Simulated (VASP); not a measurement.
**A VASP study of Te (optB86b-vdW): structure first, properties next**

Aim: relax Te, then compute properties on the relaxed cell. The steps: relaxing cell and atoms (optB86b-vdW), second relaxation, density, ELF and potential (optB86b-vdW), band structure (optB86b-vdW), density of states (optB86b-vdW), field gradients at the nuclei (optB86b-vdW), optical spectrum (optB86b-vdW) and self-consistent run (optB86b-vdW), changed input. The start is a computed cell from the Materials Project.

Program: VASP 6.6.1. Level of theory: optB86b-vdW; plane waves and PAW (Te). Results are calculated unless marked as measured.

Most raw output is cut from this account.

**1. The structure**

Before any relaxation, the start is as follows. The structure is monoclinic, space group C2/m (No. 12). The conventional cell has a = 7.641 Å, b = 4.296 Å, c = 5.977 Å, α = 90.00°, β = 90.90°, γ = 90.00°. Nearest to Te lie 5 Te at 3.03 to 3.31 Å. Nearest to Te lie 6 Te at 3.09 to 3.31 Å.

As a file:

```cif
data_structure
_symmetry_space_group_name_H-M 'P 1'
_symmetry_Int_Tables_number 1
_cell_length_a 4.3829
_cell_length_b 4.3829
_cell_length_c 5.9768
_cell_angle_alpha 90.788
_cell_angle_beta 90.788
_cell_angle_gamma 58.699
_cell_volume 98.09
loop_
_atom_site_label
_atom_site_type_symbol
_atom_site_fract_x
_atom_site_fract_y
_atom_site_fract_z
_atom_site_occupancy
Te1 Te 0.69055 0.69055 0.66119 1
Te2 Te 0.30945 0.30945 0.33881 1
Te3 Te 0.00000 0.00000 0.00000 1
```

**2. Relaxing cell and atoms (optB86b-vdW)**

The start need not lie at this functional's minimum. ISIF = 3 frees volume, shape and positions, and EDIFFG sets the threshold on forces and stress at which the search stops. optB86b-vdW pairs nonlocal correlation with a less repulsive exchange of B86b form. LUSE_VDW switches on a nonlocal correlation term for dispersion.

INCAR reads:

```
SYSTEM = Te
PREC = Accurate
ENCUT = 400
EDIFF = 1E-06
NELM = 100
ISMEAR = 0
SIGMA = 0.05
LREAL = .FALSE.
ALGO = Normal
GGA = MK
AGGAC = 0
LUSE_VDW = .TRUE.
PARAM1 = 0.1234
PARAM2 = 1
LASPH = .TRUE.
NBANDS = 15
LORBIT = 11
LWAVE = .FALSE.
LCHARG = .FALSE.
KPAR = 2
IBRION = 2
NSW = 60
ISIF = 3
EDIFFG = -0.01
```

POSCAR reads:

```
Te
1.0
    3.8202894285     -2.1482026000      0.0000000000
    3.8202894285      2.1482026000      0.0000000000
   -0.0942908673      0.0000000000      5.9760906531
Te
3
Direct
    0.6905533900      0.6905533900      0.6611905100
    0.3094466100      0.3094466100      0.3388094900
    0.0000000000      0.0000000000      0.0000000000
```

KPOINTS reads:

```
Automatic mesh
0
Gamma
7 7 5
0 0 0
```

Potentials, in the order of the species: Te (PBE family, release 64).

Started as:

```console
> mpirun -np 2 vasp_std
```

It took 10 min on 2 MPI ranks of Intel Xeon 6975P-C (Granite Rapids), shared host; peak memory 0.85 GiB; 20 min of CPU time.

The k-mesh is coarse for a metal. The PAW data sets were made with PBE, which is usual practice but a small mismatch for other functionals. The run keeps the 4 symmetry operations of its start, so it cannot find a distortion of lower symmetry.

Relaxation path:

```csv
step,energy less that of the first step (eV),largest force (eV/Å),pressure (GPa),volume (Å³)
1,0.0000,0.1234,-0.20,98.09
2,-0.0020,0.1143,0.01,97.51
3,-0.0032,0.0960,0.47,96.44
4,-0.0042,0.0781,0.40,96.47
5,-0.0057,0.0278,0.19,96.55
6,-0.0057,0.0142,0.13,96.58
7,-0.0059,0.0137,0.07,96.73
8,-0.0060,0.0131,-0.06,97.03
9,-0.0061,0.0164,-0.04,97.01
10,-0.0063,0.0270,0.02,96.96
11,-0.0063,0.0287,0.03,96.95
12,-0.0063,0.0259,0.00,97.02
13,-0.0064,0.0197,-0.09,97.19
14,-0.0065,0.0193,-0.08,97.16
15,-0.0066,0.0177,-0.03,97.07
16,-0.0067,0.0140,0.06,96.89
17,-0.0067,0.0147,0.04,96.93
18,-0.0068,0.0096,0.02,96.96
```

```csv
cell as run,before,after,change
a (Å),4.383,4.362,-0.5 %
b (Å),4.383,4.362,-0.5 %
c (Å),5.977,5.930,-0.8 %
α (°),90.79,90.44,-0.4 %
β (°),90.79,90.44,-0.4 %
γ (°),58.70,59.26,+1.0 %
volume (Å³/atom),32.70,32.32,-1.1 %
```

The atoms that moved most (Å, as changes of fractional coordinates times the final cell):

```csv
atom,dx,dy,dz,length
Te1,-0.047,0.000,0.016,0.050
Te2,0.047,0.000,-0.016,0.050
```

Final coordinates:

```xyz
3
Lattice="3.7913 -2.1565 0.0129 3.7913 2.1565 0.0129 -0.0731 0.0000 5.9295" Properties=species:S:1:pos:R:3 pbc="T T T"
Te    5.1408    0.0000    3.9548
Te    2.3687    0.0000    2.0005
Te    0.0000    0.0000    0.0000
```

Numbers from this step:

| Quantity | Value |
| --- | --- |
| electrons | 18 |
| bands | 15 |
| irreducible k-points | 72 |
| symmetry operations | 4 |
| free energy (TOTEN) | -3.900 eV |
| energy at zero smearing | -3.900 eV |
| Fermi energy | 6.532 eV |
| pressure | 0.01570 GPa |
| metallic | yes |
| SCF cycles over all ionic steps | 95 |

It ends with a largest force of 0.010 eV/Å and a pressure of 0.02 GPa.

**3. Second relaxation**

A relaxation keeps the plane waves of the cell it began with, so it is repeated from the new cell, on a basis made for it.

INCAR is that of step 2.

POSCAR reads:

```
Te
1.0
    3.7912755615     -2.1565374424      0.0128929789
    3.7912755615      2.1565374424      0.0128929789
   -0.0730910830      0.0000000000      5.9295237787
Te
3
Direct
    0.6843776954      0.6843776954      0.6639849155
    0.3156223046      0.3156223046      0.3360150845
    0.0000000000      0.0000000000      0.0000000000
```

KPOINTS is that of step 2.

Started as:

```console
> mpirun -np 2 vasp_std
```

Elapsed: 38 s, on 2 MPI ranks; peak memory 0.8 GiB.

Little changed from the start: no atom moved by 0.005 Å and no cell edge by 0.1 %.

Numbers from this step:

- energy at zero smearing: -3.899 eV
- pressure: 0.01630 GPa
- SCF cycles over all ionic steps: 12

It ends with a largest force of 0.010 eV/Å and a pressure of 0.02 GPa. The volume moved by under 0.01 %: the run met its threshold at the first step.

**4. Density, ELF and potential (optB86b-vdW)**

A single point on the relaxed cell gives a clean self-consistent state, with density, ELF and potential written out.

Edit INCAR of step 3 so:

```diff
@@ -18,7 +18,5 @@
 LWAVE = .FALSE.
-LCHARG = .FALSE.
-KPAR = 2
-IBRION = 2
-NSW = 60
-ISIF = 3
-EDIFFG = -0.01
+LCHARG = .TRUE.
+ISIF = 2
+LELF = .TRUE.
+LVHAR = .TRUE.
```

POSCAR is that of step 3.

KPOINTS is that of step 3.

Started as:

```console
> mpirun -np 2 vasp_std
```

Run time: 26 s. Hardware: 2 MPI ranks; peak memory 0.6 GiB.

This step gave:

```
SCF cycles : 12
bands      : 16
pressure   : 0.01621 GPa
```

Valence electrons inside each PAW sphere by angular momentum. Sphere charges, by row:

```csv
atom,s (e),p (e),d (e),tot (e)
Te1,1.444,1.782,0.044,3.27
Te2,1.444,1.782,0.044,3.27
Te3,1.442,1.788,0.042,3.272
```

Valence density in the ac plane of the conventional cell at fractional y = 0.000, with atoms of Te within 0.2 Å of it. It is the smooth field of the valence electrons, not physical close to the nuclei.

Ten even steps from '_' (-0.27 e/Å³) to '@' (0.51 e/Å³), each cell a mean:
```
::##@@##====--------============++**%%@@==
%%@@%%**==----------====++++********%%@@@@
%%%%**++==----------==++**%%%%%%%%######%%
++++++====--------====**@@@@%%@@@@%%**++++
============------==++##@@**..==@@%%**====
----================++%%@@++__--@@%%++====
----======++++++++==++##@@%%**%%@@##++==--
----====++##%%####**++**%%@@@@@@##**====--
----==++##@@@@@@@@##++++++******++====----
--====**@@%%--++@@@@**================----
====++##@@**__..%%@@**====================
==++++##@@%%++**@@%%++==--------==========
##****##%%@@@@@@%%**++==--------====++****
@@@@%%****######**++====--------====**%%@@
**%%@@##++++++++========--------==++%%@@##
__**@@##++==============------====**%%%%::
```
Columns run along a (7.6 Å), rows up along c (5.9 Å), edges of the conventional cell, whose origin can differ from the input's. Atoms in or near the plane, at fractional coordinates: Te at (0.68, 0.66), Te at (0.32, 0.34), Te at (0.00, 0.00).

Electrostatic potential energy in the ac plane of the conventional cell at fractional y = 0.000, with atoms of Te within 0.2 Å of it. With pseudopotentials it is smooth inside the atoms' cores, unlike the true potential.

Values in eV, 9 rows by 16 columns, each cell a mean:
```
-84 -50  -7   2   3   4   4   4   3   2   1   1   1  -3 -33 -78
-16  -5   1   3   4   4   4   3   1  -7 -26 -29 -12  -2  -3 -13
  2   3   3   3   3   4   4   3  -3 -42 -86 -90 -57  -9   1   2
  4   4   3   2   1   1   2   2  -2 -36 -80 -84 -49  -7   2   3
  4   3   1  -7 -27 -34 -16  -1   1  -3 -15 -17  -6   1   3   4
  4   3  -3 -38 -86 -92 -65 -11   1   3   2   2   2   3   3   4
  1   1  -2 -29 -75 -83 -52  -8   2   4   4   4   3   3   2   1
-32 -14  -2  -3 -12 -15  -5   1   3   4   4   4   3   1  -7 -26
-92 -61 -10   1   2   2   3   3   4   4   4   3   2  -3 -40 -86
```
Columns run along a (7.6 Å; values clipped at the 3rd and 97th percentile), rows up along c (5.9 Å), edges of the conventional cell, whose origin can differ from the input's. Atoms in or near the plane, at fractional coordinates: Te at (0.68, 0.66), Te at (0.32, 0.34), Te at (0.00, 0.00).

ELF in the ac plane of the conventional cell at fractional y = 0.000, with atoms of Te within 0.2 Å of it. It is the smooth field of the valence electrons, not physical close to the nuclei.

Ten even steps from '_' (0.01) to '@' (0.88), each cell a mean:
```
##@@@@%%==..____________....::::--**%%%%%%
@@@@@@##--____________..--++****++++##%%%%
%%%%##++..__________::==##%%%%@@%%##**##%%
**++==::__________..==##@@@@@@@@@@%%**==++
::....____________..**@@@@%%##%%@@@@**--::
__________..........**@@@@%%##%%@@@@**::__
______..::==++++==::==%%@@@@%%%%@@%%++::__
____..--++##%%%%##++--**%%@@@@%%%%**--..__
____::**%%%%@@@@@@%%++--++####**++--..____
__..==##@@%%%%%%@@@@##--::::----::..______
__..++%%@@%%##%%@@@@%%--__________________
----++%%@@@@%%%%@@@@##::____________..::--
##**++##%%@@@@@@@@##==..__________::==####
@@%%##****##%%##**==::__________..==##@@@@
%%%%%%**========::..____________::**@@@@@@
##%%@@##==......________________::**@@@@##
```
Columns run along a (7.6 Å), rows up along c (5.9 Å), edges of the conventional cell, whose origin can differ from the input's. Atoms in or near the plane, at fractional coordinates: Te at (0.68, 0.66), Te at (0.32, 0.34), Te at (0.00, 0.00).

In this run the pressure is 0.02 GPa, small enough to go on.

**5. Band structure (optB86b-vdW)**

Levels along the symmetry lines show where the bands peak and cross; KPOINTS_OPT computes them in the converged potential.

Edit INCAR of step 4 so:

```diff
@@ -15,8 +15,6 @@
 LASPH = .TRUE.
-NBANDS = 15
+NBANDS = 22
 LORBIT = 11
 LWAVE = .FALSE.
-LCHARG = .TRUE.
-ISIF = 2
-LELF = .TRUE.
-LVHAR = .TRUE.
+LCHARG = .FALSE.
+KPAR = 2
```

POSCAR is that of step 4.

KPOINTS is that of step 4.

KPOINTS_OPT reads:

```
Line mode
16
Line-mode
Reciprocal
  0.00000000   0.00000000   0.00000000 GAMMA
  0.50000000   0.50000000  -1.00000000 Y

  0.50000000   0.50000000  -1.00000000 Y
  0.09972609   0.09972609  -1.48743224 F

  0.09972609   0.09972609  -1.48743224 F
  0.50000000   0.50000000  -0.50000000 L

  0.50000000   0.50000000  -0.50000000 L
  0.67002984   0.32997016  -0.50000000 I

  0.32997016  -0.32997016   0.50000000 I1
  0.00000000   0.00000000   0.50000000 Z

  0.00000000   0.00000000   0.50000000 Z
  0.90027391   0.90027391   0.48743224 F1

  0.50000000   0.50000000  -1.00000000 Y
  0.53868863   0.46131137  -1.00000000 X1

  0.46131137  -0.46131137   0.00000000 X
  0.00000000   0.00000000   0.00000000 GAMMA

  0.00000000   0.00000000   0.00000000 GAMMA
  0.50000000   0.00000000  -0.50000000 N

  0.50000000   0.00000000   0.00000000 M
  0.00000000   0.00000000   0.00000000 GAMMA
```

Started as:

```console
> mpirun -np 2 vasp_std
```

It took 69 s on 2 MPI ranks; peak memory 0.92 GiB.

Spin-orbit coupling is off here; with elements this heavy it splits and shifts levels by tenths of an eV or more. The path was typed for another setting of this lattice: F, F1, X, X1 and Y lie outside the first zone, so these labels don't mark the standard points and true extrema may be missed.

This step gave:

```yaml
bands: 22
pressure: 0.01599 GPa
```

The electronic bands at the labelled points (eV, zero at the Fermi level; # counts the bands kept):

```csv
point,#4,#5,#6,#7,#8,#9,#10,#11
Γ,-2.23,-2.08,-1.80,-1.71,1.00,1.00,1.53,4.91
0.47 of the way,-3.01,-2.20,-2.02,-1.59,1.21,1.53,2.14,3.80
Y,-4.12,-4.05,-0.35,-0.07,-0.07,0.18,2.30,3.70
0.53 of the way,-3.53,-1.27,-1.08,-0.03,0.43,0.70,1.07,2.96
F,-2.64,-2.19,-1.32,-1.06,0.24,0.51,1.23,4.02
0.53 of the way,-3.75,-2.62,-0.83,-0.56,0.52,0.78,2.61,2.94
L,-3.24,-3.14,-2.80,-0.07,0.26,2.33,2.55,4.29
0.53 of the way,-4.54,-1.35,-1.26,-0.01,0.33,1.49,1.63,5.03
I,-5.30,-0.30,-0.10,0.20,0.22,0.31,0.65,6.10
jump to I1,-5.30,-0.30,-0.10,0.20,0.22,0.31,0.65,6.10
0.47 of the way,-3.87,-2.26,-1.89,-0.49,0.29,2.12,2.23,4.36
Z,-2.67,-1.06,-0.86,-0.40,-0.29,-0.17,0.02,3.81
0.47 of the way,-3.20,-3.01,-2.74,-0.74,0.99,2.24,2.48,4.10
F1,-2.64,-2.19,-1.32,-1.06,0.24,0.51,1.23,4.02
jump to Y,-4.12,-4.05,-0.35,-0.07,-0.07,0.18,2.30,3.70
0.47 of the way,-4.13,-4.04,-0.67,-0.41,0.25,0.52,2.34,3.69
X1,-4.14,-3.99,-1.15,-0.90,0.74,1.02,2.51,3.66
jump to X,-4.14,-3.99,-1.15,-0.90,0.74,1.02,2.51,3.66
0.53 of the way,-3.09,-2.76,-2.16,-2.09,1.94,2.05,2.23,4.00
Γ,-2.23,-2.08,-1.80,-1.71,1.00,1.00,1.53,4.91
0.47 of the way,-3.22,-2.78,-1.91,-1.85,1.45,1.87,2.29,4.56
N,-3.41,-2.85,-2.82,-0.12,0.20,2.14,2.65,4.35
jump to M,-4.21,-3.96,-0.52,-0.51,0.18,0.25,2.30,3.64
0.47 of the way,-3.62,-1.74,-0.84,-0.60,0.41,0.73,1.78,3.17
Γ,-2.23,-2.08,-1.80,-1.71,1.00,1.00,1.53,4.91
```

There is no gap at this level.

**6. Density of states (optB86b-vdW)**

Here the states are counted by energy and projected on the atoms. The mesh is finer than in the run before.

Edit INCAR of step 5 so:

```diff
@@ -5,3 +5,3 @@
 NELM = 100
-ISMEAR = 0
+ISMEAR = -5
 SIGMA = 0.05
@@ -20 +20,2 @@
 KPAR = 2
+NEDOS = 2001
```

POSCAR is that of step 5.

KPOINTS reads:

```
Automatic mesh
0
Gamma
11 11 7
0 0 0
```

Started as:

```console
> mpirun -np 2 vasp_std
```

Run time: 91 s. Hardware: 2 MPI ranks; peak memory 1.1 GiB; 3 min of CPU time.

With tetrahedra the forces and stress of a metal are not exact derivatives of the energy.

This step gave:

```
SCF cycles             : 13
irreducible k-points   : 234
free energy (TOTEN)    : -3.906 eV
Fermi energy           : 6.503 eV
pressure               : 0.02790 GPa
DOS at the Fermi level : 0.1717 states/eV/cell
```

The density of states has structure finer than the step of the table below, so its rows give means over 1 eV, whole bins alone (the curve runs from -12.0 to 6.35 eV). Peaks (eV: height): total -11.3: 2.90, -4.5: 3.30, -3.7: 3.45, 0.5: 2.81; Te p -4.5: 1.37, -3.7: 1.53, 0.5: 1.43, 1.3: 1.45; Te s -11.3: 1.91, -10.3: 1.41; Te d -0.8: 0.0412, 4.0: 0.227, 5.2: 0.284, 6.1: 0.307.

States under -12.0 eV and over 6.3 eV are left out. The density of states by energy, zero at the Fermi level; means over each step; values in states/eV/cell:

```csv
energy (eV),total,Te p,Te s,Te d
-11,1.80,0.0339,1.21,0.00284
-10,1.20,0.0232,0.855,0.00190
-9,0.288,0.00533,0.220,2.0e-5
-8,0.00466,2.0e-5,0.00381,0
-7,0,0,0,0
-6,0.271,0.102,0.00180,4.3e-4
-5,1.83,0.733,0.0209,0.00711
-4,2.79,1.19,0.0551,0.0164
-3,2.27,0.999,0.0703,0.0216
-2,2.09,0.935,0.0823,0.0301
-1,2.24,1.05,0.0985,0.0384
0,1.06,0.525,0.0418,0.0205
1,2.46,1.31,0.0663,0.0472
2,2.15,1.24,0.0309,0.0377
3,1.31,0.563,0.00801,0.0751
4,1.30,0.103,0.00279,0.180
5,1.28,0.0792,0.00269,0.201
```

The finer mesh and the other smearing move the Fermi level by -0.03 eV from the 7×7×5 run, a small shift, which tests the Fermi level alone. Of the states within 0.3 eV of the Fermi level, the largest shares in the PAW spheres are Te p 49 %. The rest lies in smaller channels or between the spheres.

**7. Field gradients at the nuclei (optB86b-vdW)**

Field gradients probe how far the charge around each nucleus departs from cubic symmetry; LASPH keeps the non-spherical terms inside the spheres.

INCAR reads:

```
SYSTEM = Te
PREC = Accurate
ENCUT = 400
EDIFF = 1E-07
NELM = 100
ISMEAR = 0
SIGMA = 0.05
LREAL = .FALSE.
ALGO = Normal
GGA = MK
AGGAC = 0
LUSE_VDW = .TRUE.
PARAM1 = 0.1234
PARAM2 = 1
LASPH = .TRUE.
NBANDS = 15
LORBIT = 11
LWAVE = .FALSE.
LCHARG = .FALSE.
KPAR = 2
LEFG = .TRUE.
```

POSCAR is that of step 6.

KPOINTS reads:

```
Automatic mesh
0
Gamma
7 7 5
0 0 0
```

Started as:

```console
> mpirun -np 2 vasp_std
```

It took 62 s on 2 MPI ranks; peak memory 0.8 GiB; 2 min of CPU time.

(Continued in part 2 of 2.)

[Lines on the potential files, build, host, timing and source positions are cut from VASP's logs without a mark.]

[Logs are printed without paths, hosts, clocks, repeated set-up lines and the standing remarks that a program may print on its own settings, such as how far it seeks lower states.]

[Hosts, paths, dates, database ids (printed as entryN), source tags and the programs' standing remarks are cut or masked in the printed files.]

[A measured line is paired with the nearest computed mode of its activity, which favours agreement.]

[In band tables of VASP the shares of atoms and orbitals are scaled to a sum of 1 inside the atoms' spheres.]
